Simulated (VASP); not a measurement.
Write the native input for VASP 6.6.1 that does the following.

| Item | Value |
| --- | --- |
| Task | relaxation of shape and atoms at fixed volume |
| Functional | LDA |
| Potentials or basis | VASP PAW LDA potentials, release 64 (Ac, P) |
| Cutoff | 600 eV |
| k mesh | 8 × 8 × 8 |
| Occupations | gaussian, width 0.05 eV |
| Spin | no spin polarisation |
| Dipole correction | no |
| Further INCAR settings | ALGO = Fast; EDIFF = 1e-07; IBRION = 2; EDIFFG = -0.01; NSW = 60; ISIF = 4 |

The structure of AcP lies in POSCAR:

```
AcP
1.0
    2.1727516777      1.2544387661      3.5438996263
   -2.1727516777      1.2544387661      3.5438996263
    0.0000000000     -2.5088775319      3.5438996264
Ac P
1 1
Direct
    0.5000000000      0.5000000000      0.5000000000
    0.0000000000      0.0000000000      0.0000000000
```

The cell comes from a database or a generator and needn't be the stable form of this composition.

These files were run (other wordings do the same):

INCAR

```
ALGO = Fast
EDIFF = 1E-7
EDIFFG = -0.01
ENCUT = 600
IBRION = 2
ISIF = 4
ISMEAR = 0
LASPH = T
LCHARG = F
LREAL = F
LWAVE = F
NELM = 80
NSW = 60
PREC = Accurate
SIGMA = 0.05
```

KPOINTS

```
k-points
0
Gamma
  8 8 8
```

Potentials or basis: VASP PAW LDA potentials, release 64 (Ac, P).

Command:

```console
$ cat potpaw_LDA.64/Ac/POTCAR potpaw_LDA.64/P/POTCAR > POTCAR
$ mpirun -np 1 vasp_std > vasp.out
```

Results of the run:

```
Pressure after relaxing : 1.6 GPa
Band gap on the k mesh  : none (metal or under the smearing width)
```

Caveat: the relaxation stopped at its first step, so nothing moved; spin-orbit coupling is left out, which moves the levels of the heavy elements.

Run time: 64 s on 1 thread of Intel(R) Xeon(R) Platinum 8559C (Emerald Rapids) (shared host), peak memory 0.24 GiB.
